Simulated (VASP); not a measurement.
These are PBE GGA, VASP's PBE PAW potentials (set 64) (plane waves; VASP 6.6.1) values and carry that method's errors.

VASP ran on this input.

File POSCAR:
```
TiSe2
1
    1.7644843367    -3.0561765901    -0.0000000000
    1.7644843367     3.0561765901     0.0000000000
    0.0000000000     0.0000000000     6.5778257587
Ti Se
1 2
Direct
  0.0000000000   0.0000000000   0.0000000000
  0.3333330000   0.6666670000   0.2365242061
  0.6666670000   0.3333330000   0.7634757939
```

INCAR:
```
SYSTEM = TiSe2
PREC = Accurate; ENCUT = 400; LREAL = .FALSE.
LASPH = .TRUE.
EDIFF = 1E-6; NELM = 100; ALGO = Normal
LMAXMIX = 4
ISMEAR = 1; SIGMA = 0.1
GGA = PE
IBRION = 2; NSW = 60; ISIF = 3
EDIFFG = -0.02
LWAVE = .FALSE.; LCHARG = .FALSE.
```

File KPOINTS:
```
Automatic
0
G
  9 9 4
0 0 0
```

POTCAR, in this order: Ti_sv Se (PBE.64 set). Program: vasp_std.

Without a dispersion term in the relaxation, distances and binding between the weakly bound layers, chains or molecules are unreliable, and so is what depends on them.

Problem. Predict the energy per atom (σ→0), volume per atom, band gap (on the k-mesh).

Solution. 
| Item | Result |
|---|---|
| energy per atom (σ→0) | -6.068 eV/atom |
| band gap (on the k-mesh) | none (metal, semimetal or under 0.01 eV) |
| volume per atom | 23.73 Å³/atom |

### OSZICAR
```
...
       N       E                     dE             d eps       ncg     rms          rms(c)
DAV:   1    -0.182052999392E+02   -0.37483E-03   -0.13507E-02  1504   0.149E+00    0.129E-01
DAV:   2    -0.182050851098E+02    0.21483E-03   -0.12005E-03  1384   0.377E-01    0.602E-02
DAV:   3    -0.182050318354E+02    0.53274E-04   -0.72101E-04  1672   0.139E-01    0.492E-02
DAV:   4    -0.182049949710E+02    0.36864E-04   -0.35507E-04  1896   0.151E-01    0.188E-02
DAV:   5    -0.182049946543E+02    0.31670E-06   -0.13287E-05  1568   0.344E-02    0.108E-02
DAV:   6    -0.182049952030E+02   -0.54871E-06   -0.54610E-06  1792   0.156E-02
   3 F= -.18204995E+02 E0= -.18205063E+02  d E =-.769142E-03
```

The compound is TiSe2 in the 1T layered structure. This run relaxes it. Symmetry was kept, so distortions that lower it aren't found. The start is the result of an earlier pass.
